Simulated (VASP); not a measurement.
OSZICAR of a VASP run on HfBrN (space group Pmmn):

File OSZICAR:
```
       N       E                     dE             d eps       ncg     rms          rms(c)
DAV:   1     0.127645602443E+03    0.12765E+03   -0.18246E+04  6240   0.520E+02
DAV:   2    -0.152353664302E+03   -0.28000E+03   -0.26148E+03  7310   0.173E+02
DAV:   3    -0.166861186239E+03   -0.14508E+02   -0.14308E+02  7808   0.328E+01
DAV:   4    -0.166974382206E+03   -0.11320E+00   -0.11316E+00  7200   0.302E+00
DAV:   5    -0.166975397880E+03   -0.10157E-02   -0.10157E-02  7242   0.259E-01    0.881E+01
DAV:   6    -0.152337124583E+03    0.14638E+02   -0.58553E+00  7008   0.112E+01    0.577E+01
DAV:   7    -0.145647188982E+03    0.66899E+01   -0.26481E+00  6954   0.563E+00    0.130E+01
DAV:   8    -0.148188299621E+03   -0.25411E+01   -0.20466E+00  6438   0.484E+00    0.708E+00
DAV:   9    -0.146116773233E+03    0.20715E+01   -0.86797E-01  6348   0.350E+00    0.255E+00
DAV:  10    -0.146761133550E+03   -0.64436E+00   -0.23135E-01  6306   0.170E+00    0.828E-01
DAV:  11    -0.146755446549E+03    0.56870E-02   -0.47293E-02  6440   0.788E-01    0.975E-01
DAV:  12    -0.146921166170E+03   -0.16572E+00   -0.45487E-02  6384   0.754E-01    0.471E-01
DAV:  13    -0.146922339695E+03   -0.11735E-02   -0.26916E-03  6882   0.184E-01    0.199E-01
DAV:  14    -0.146923315975E+03   -0.97628E-03   -0.14267E-03  6618   0.144E-01    0.204E-01
DAV:  15    -0.146923791551E+03   -0.47558E-03   -0.14179E-03  6534   0.142E-01    0.154E-01
DAV:  16    -0.146924657292E+03   -0.86574E-03   -0.10221E-04  6814   0.335E-02    0.108E-01
DAV:  17    -0.146925375558E+03   -0.71827E-03   -0.25161E-04  6534   0.593E-02    0.575E-02
DAV:  18    -0.146925378942E+03   -0.33839E-05   -0.10078E-05  7172   0.103E-02    0.183E-02
DAV:  19    -0.146925378057E+03    0.88448E-06   -0.22995E-07  7088   0.160E-03    0.172E-02
DAV:  20    -0.146925378145E+03   -0.87387E-07   -0.68849E-08  6154   0.971E-04
   1 F= -.14692538E+03 E0= -.14692538E+03  d E =-.246424E-18
 imaginary and real dielectric function
```

### Question
Which electronic solver shows in the log?

### Answer
It is blocked Davidson (ALGO = Normal, or the opening steps of other solvers). The INCAR had ALGO = Normal.

### Question
Can the final energy be trusted as converged?

### Answer
Self-consistency was reached. It stopped with EDIFF = 1E-7, NELM = 100 (r2SCAN meta-GGA, plane waves, VASP's PBE PAW potentials (set 64)). The dielectric response may not be converged in the k-mesh; for small gaps it tends to come out too large.

The structure comes from a computed database's HfBrN entry (Pmmn); how it stands against other phases isn't given here. It was relaxed first.
